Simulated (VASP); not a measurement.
OSZICAR of a VASP run on CoSb3 (space group Im-3):

OSZICAR:
```
       N       E                     dE             d eps       ncg     rms          rms(c)
DAV:   1     0.478145172101E+03    0.47815E+03   -0.25322E+04   342   0.952E+02
DAV:   2    -0.281875536691E+02   -0.50633E+03   -0.49097E+03   354   0.268E+02
DAV:   3    -0.813914990129E+02   -0.53204E+02   -0.49810E+02   412   0.926E+01
DAV:   4    -0.839823503465E+02   -0.25909E+01   -0.25469E+01   396   0.215E+01
DAV:   5    -0.841292588603E+02   -0.14691E+00   -0.14600E+00   466   0.510E+00    0.200E+01
DAV:   6    -0.974922918006E+02   -0.13363E+02   -0.12076E+02   449   0.936E+01    0.343E+01
DAV:   7    -0.804336872353E+02    0.17059E+02   -0.60221E+01   457   0.817E+01    0.109E+01
DAV:   8    -0.810199036682E+02   -0.58622E+00   -0.91855E+00   458   0.107E+01    0.665E+00
DAV:   9    -0.806146506540E+02    0.40525E+00   -0.17887E+00   472   0.109E+01    0.192E+00
DAV:  10    -0.806205808045E+02   -0.59302E-02   -0.58083E-02   355   0.131E+00    0.131E+00
DAV:  11    -0.806197331471E+02    0.84766E-03   -0.12650E-02   384   0.418E-01    0.322E-01
DAV:  12    -0.806203266801E+02   -0.59353E-03   -0.31508E-03   476   0.367E-01    0.123E-01
DAV:  13    -0.806207519593E+02   -0.42528E-03   -0.95209E-04   393   0.187E-01    0.733E-02
DAV:  14    -0.806208276941E+02   -0.75735E-04   -0.28231E-04   426   0.110E-01    0.334E-02
DAV:  15    -0.806208512567E+02   -0.23563E-04   -0.61840E-05   362   0.238E-02    0.230E-02
DAV:  16    -0.806208530829E+02   -0.18263E-05   -0.43924E-06   353   0.103E-02    0.106E-02
DAV:  17    -0.806208549538E+02   -0.18709E-05   -0.98070E-07   230   0.421E-03    0.288E-03
DAV:  18    -0.806208553373E+02   -0.38348E-06   -0.33921E-07   198   0.357E-03
   1 F= -.80620855E+02 E0= -.80584438E+02  d E =-.728341E-01
```

Q: Which electronic solver shows in the log?

A: It is blocked Davidson (ALGO = Normal, or the opening steps of other solvers). The INCAR had ALGO = Normal.

Q: How was spin treated?

A: Without spin polarisation: there is no mag entry.

Q: Can the final energy be trusted as converged?

A: The run converged. It stopped with EDIFF = 1E-6, NELM = 100 (PBE GGA, plane waves, VASP's PBE PAW potentials (set 64)).

The structure comes from a computed database's CoSb3 entry; how it stands against other phases isn't given here. The cell was not relaxed at this level. The k-mesh is coarse (spacing up to 0.49 per Å, 2π included), so the numbers may not be converged in it. The run is one of a series of settings (KPOINTS 2×2×2 Γ-centred mesh against the base run), some of them coarse on purpose. The run is not spin-polarised, so no magnetic state was tried.
